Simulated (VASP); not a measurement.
# B2Ru in VASP: notebook

The runs below take B2Ru through relaxation of shape and atoms at fixed volume, single point, with PBEsol.

Everything below comes from runs of VASP 6.6.1. Logs are shortened: lines on timing, memory, paths and dates and some standing lists are left out, and cuts for length are marked.

### 1 The cell of the first run

The structure is tetragonal, space group I4/mmm (No. 139). The conventional cell has a = 2.762 Å, b = 2.762 Å, c = 6.892 Å, α = 90.00°, β = 90.00°, γ = 90.00°. Ru (site symmetry 4/mmm) has 10 B at 2.23 to 2.30 Å and 4 Ru at 2.76 Å within 3.0 Å. Within 2.9 Å of B (site symmetry 4mm) lie 9 B at 2.20 to 2.76 Å and 5 Ru at 2.23 to 2.30 Å.

### 2 Relaxation of shape and atoms at fixed volume, PBEsol (8.76 Å³/atom)

Input file INCAR:

```
SYSTEM = B2Ru
PREC = Accurate ; ENCUT = 600
EDIFF = 1E-6 ; ISMEAR = 0
SIGMA = 0.05 ; LREAL = .False.
LASPH = .True. ; NELM = 80
ALGO = Normal ; ISIF = 4
LWAVE = .False. ; LCHARG = .False.
GGA = PS ; IBRION = 2
NSW = 60 ; EDIFFG = -0.01
```

Input file KPOINTS:

```
Automatic mesh
0
Gamma
  16 16 16
  0 0 0
```

Input file POSCAR:

```
B2Ru
1.0
   -1.3809669180      1.3809669180      3.4461307995
    1.3809669180     -1.3809669180      3.4461307995
    1.3809669180      1.3809669180     -3.4461307995
Ru B
1 2
Direct
    0.0000000000      0.0000000000      0.0000000000
    0.3239026357      0.3239026357      0.0000000000
    0.6760973643      0.6760973643      0.0000000000
```

Potentials or basis: VASP PAW PBE potentials, release 64 (Ru_pv, B).

The run is started by

```sh
> cat potpaw_PBE.64/Ru_pv/POTCAR potpaw_PBE.64/B/POTCAR > POTCAR
> mpirun -np 1 vasp_std > vasp.out
```

OUTCAR:

```text
SYSTEM = B2Ru
   PREC = Accurate
   ENCUT = 600
   EDIFF = 1E-6
   ISMEAR = 0
   LREAL = .False.
   LASPH = .True.
   NELM = 80
   ISIF = 4
   GGA = PS
   IBRION = 2
   NSW = 60
   EDIFFG = -0.01

 ion  position               nearest neighbor table
   1  0.000  0.000  0.000-   2 2.23   3 2.23   3 2.30   2 2.30   3 2.30   3 2.30   3 2.30   2 2.30
                             2 2.30   2 2.30
   2  0.324  0.324  0.000-   1 2.23   1 2.30   1 2.30   1 2.30   1 2.30
   3  0.676  0.676  0.000-   1 2.23   1 2.30   1 2.30   1 2.30   1 2.30

  LATTYP: Found a body centered tetragonal cell.
 ALAT       =     2.7619338360
 C/A-ratio  =     2.4954477581

  Lattice vectors:

 A1 = (  -1.3809669180,   1.3809669180,   3.4461307995)
 A2 = (   1.3809669180,  -1.3809669180,   3.4461307995)
 A3 = (   1.3809669180,   1.3809669180,  -3.4461307995)

Analysis of symmetry for initial positions (statically):
=====================================================================
 Subroutine PRICEL returns:
 Original cell was already a primitive cell.

 Routine SETGRP: Setting up the symmetry group for a
 body centered tetragonal supercell.

 Subroutine GETGRP returns: Found 16 space group operations
 (whereof 16 operations were pure point group operations)
 out of a pool of 16 trial point group operations.

The static configuration has the point symmetry D_4h.

Analysis of symmetry for dynamics (positions and initial velocities):
=====================================================================
 Subroutine PRICEL returns:
 Original cell was already a primitive cell.

 Routine SETGRP: Setting up the symmetry group for a
 body centered tetragonal supercell.

 Subroutine GETGRP returns: Found 16 space group operations
 (whereof 16 operations were pure point group operations)
 out of a pool of 16 trial point group operations.

The dynamic configuration has the point symmetry D_4h.

 Subroutine INISYM returns: Found 16 space group operations
 (whereof 16 operations are pure point group operations),
 and found     1 'primitive' translations

----------------------------------------------------------------------------------------

                                     Primitive cell

  volume of cell :      26.2880

  direct lattice vectors                    reciprocal lattice vectors
    -1.380966918  1.380966918  3.446130800     0.000000000  0.362065154  0.145090256
     1.380966918 -1.380966918  3.446130800     0.362065154  0.000000000  0.145090256
     1.380966918  1.380966918 -3.446130800     0.362065154  0.362065154  0.000000000
[... 103 lines left out ...]
   IALGO  =     38    algorithm
   IMIX   =      4    mixing-type and parameters
     AMIX     =   0.40;   BMIX     =  1.00
     AMIX_MAG =   1.60;   BMIX_MAG =  1.00
  volume/ion in A,a.u.               =       8.76        59.13
  Fermi-wavevector in a.u.,A,eV,Ry     =   1.494510  2.824214 30.389417  2.233559
  Thomas-Fermi vector in A             =   2.606773
   LORBIT       =      0    0 simple, 1 ext, 2 COOP (PROOUT), +10 PAW based schemes
   GGA     = PS    functional components
   LHFCALC =     F    Hartree Fock is set to
   AEXX    =    0.0000 exact exchange contribution
   IVDW    =     0    specifies the selected vdW correction
   LEPSILON=     F    determine dielectric tensor
   LRPA    =     F    only Hartree local field effects (RPA)
 conjugate gradient relaxation of ions
 non-spin polarized calculation
 Gauss-broadening in eV      SIGMA  =   0.05
  energy-cutoff  :      600.00
  volume of cell :       26.29
 maximum number of plane-waves:       910
   NGX = 15   NGY = 15   NGZ = 15

--------------------------------------- Ionic step        1  -------------------------------------------

 number of electron      20.0000001 magnetization

 Free energy of the ion-electron system (eV)
  ---------------------------------------------------
  ext. energy  EPLUGINS =         0.00000000
  ---------------------------------------------------
  free energy    TOTEN  =       -24.12062505 eV

  energy without entropy =      -24.12021867  energy(sigma->0) =      -24.12042186

------------------------ aborting loop because EDIFF is reached ----------------------------------------

  FORCE on cell =-STRESS in cart. coord.  units (eV):
  Direction    XX          YY          ZZ          XY          YZ          ZX
  --------------------------------------------------------------------------------------
  -------------------------------------------------------------------------------------
  Total       -2.0105594     -2.0105594     -2.1290385      0.0000000     -0.0000000      0.0000000
  in kB     -122.5375471   -122.5375471   -129.7584965      0.0000000     -0.0000000      0.0000000
  external PRESSURE =    -124.9445302 kB  Pullay stress =       0.0000000 kB
[... 98 lines left out ...]
--------------------------------------- Ionic step        4  -------------------------------------------

 number of electron      20.0000001 magnetization

 Free energy of the ion-electron system (eV)
  ---------------------------------------------------
  ext. energy  EPLUGINS =         0.00000000
  ---------------------------------------------------
  free energy    TOTEN  =       -24.12075858 eV

  energy without entropy =      -24.12035644  energy(sigma->0) =      -24.12055751

 E-fermi :  10.6961     XC(G=0): -13.5206

 val. band max:       10.6946881589   @ k =  -0.4375   0.5000   0.3125
 cond. band min:      10.7032419358   @ k =  -0.3750   0.4375   0.3750
 fundamental gap:      0.0085537769
 Fermi energy:        10.6960523981

 k-point     1 :       0.0000    0.0000    0.0000
  band No.  band energies     occupation
      1     -32.4186      2.00000
      2     -32.2407      2.00000
      3     -32.2407      2.00000
      4      -2.7784      2.00000
      5       3.4939      2.00000
      6       5.9241      2.00000
      7       7.3319      2.00000
      8       7.3319      2.00000
      9       8.9400      2.00000
     10      10.4402      2.00000
     11      15.7225      0.00000
     12      16.2594      0.00000
     13      16.2594      0.00000
     14      16.8354      0.00000
[... 377 lines left out ...]
      1     -32.4152      2.00000
      2     -32.2581      2.00000
      3     -32.2560      2.00000
      4      -2.6307      2.00000
      5       3.6360      2.00000
      6       6.0282      2.00000
      7       7.0092      2.00000
      8       7.0872      2.00000
      9       9.3552      2.00000
     10      10.1045      2.00000
     11      15.3427      0.00000
     12      15.5059      0.00000
     13      16.0007      0.00000
     14      16.8371      0.00000

 [... further k-points ...]
[... 5 lines left out ...]
  --------------------------------------------------------------------------------------
  -------------------------------------------------------------------------------------
  Total       -2.0374443     -2.0374443     -2.0150341      0.0000000      0.0000000      0.0000000
  in kB     -124.1761029   -124.1761029   -122.8102723      0.0000000      0.0000000      0.0000000
  external PRESSURE =    -123.7208261 kB  Pullay stress =       0.0000000 kB
[... 18 lines left out ...]
  FREE ENERGIE OF THE ION-ELECTRON SYSTEM (eV)
  ---------------------------------------------------
  free  energy   TOTEN  =       -24.1207585839 eV

  energy  without entropy=      -24.1203564353  energy(sigma->0) =      -24.12055751

 reached required accuracy - stopping structural energy minimisation
```

OSZICAR:

```text
N       E                     dE             d eps       ncg     rms          rms(c)
DAV:   1     0.149345194757E+03    0.14935E+03   -0.12452E+04  9772   0.160E+03
DAV:   2    -0.222827031290E+02   -0.17163E+03   -0.16843E+03 11368   0.397E+02
DAV:   3    -0.262888471478E+02   -0.40061E+01   -0.39541E+01 12526   0.589E+01
DAV:   4    -0.263226520607E+02   -0.33805E-01   -0.33793E-01 11160   0.556E+00
[... 18 lines left out ...]
DAV:   2    -0.241207309287E+02    0.25692E-06   -0.67622E-07  5246   0.717E-03
   3 F= -.24120731E+02 E0= -.24120529E+02  d E =-.105881E-03
       N       E                     dE             d eps       ncg     rms          rms(c)
DAV:   1    -0.241207602619E+02   -0.29076E-04   -0.25205E-03 10294   0.378E-01    0.137E-02
DAV:   2    -0.241207595612E+02    0.70071E-06   -0.33072E-05 12928   0.475E-02    0.101E-02
DAV:   3    -0.241207585839E+02    0.97730E-06   -0.27368E-06  9618   0.162E-02
   4 F= -.24120759E+02 E0= -.24120558E+02  d E =-.276552E-04
```

CONTCAR:

```text
B2Ru
   1.00000000000000
    -1.3818053951681217    1.3818053951681217    3.4419498557413601
     1.3818053951681217   -1.3818053951681217    3.4419498557413601
     1.3818053951681217    1.3818053951681217   -3.4419498557413601
  Ru              B
     1     2
Direct
     0.0000000000000000    0.0000000000000000    0.0000000000000000
     0.3242506957583002    0.3242506957583002    0.0000000000000000
     0.6757493042416998    0.6757493042416998    1.0000000000000000

  0.00000000E+00  0.00000000E+00  0.00000000E+00
  0.00000000E+00  0.00000000E+00  0.00000000E+00
  0.00000000E+00  0.00000000E+00  0.00000000E+00
```

It took 3.7 min on 1 thread of Intel Xeon 6975P-C, shared host; peak memory 0.32 GiB.

What came out:

```
Free energy               : -24.1208 eV
Energy gained by relaxing : 0.0 meV/atom
Ionic steps               : 4
Pressure after relaxing   : -12.4 GPa
Band gap on the k mesh    : zero (bands 10 and 11 overlap by 1.27 eV)
```

Forces on the atoms (eV/Å):
```
Ru   0.000  0.000  0.000
B    0.000  0.000  0.002
B    0.000  0.000 -0.002
```

Step by step:
```tsv
step	energy change (eV)	largest force (eV/Å)	pressure (GPa)	volume (Å³)
1	0.0000	0.0245	-12.49	26.29
2	-0.0001	0.0198	-12.45	26.29
3	-0.0001	0.0195	-12.40	26.29
4	-0.0001	0.0021	-12.37	26.29
```

Final structure:
```
Ru B
1.0
    -1.38181    1.38181    3.44195
     1.38181   -1.38181    3.44195
     1.38181    1.38181   -3.44195
Ru B
1 2
Direct
  0.00000 0.00000 0.00000
  0.32425 0.32425 0.00000
  0.67575 0.67575 0.00000
```

Caveat: the PAW data sets were made with another functional, which shifts forces and pressure a little.

[end of part 1 of 3]
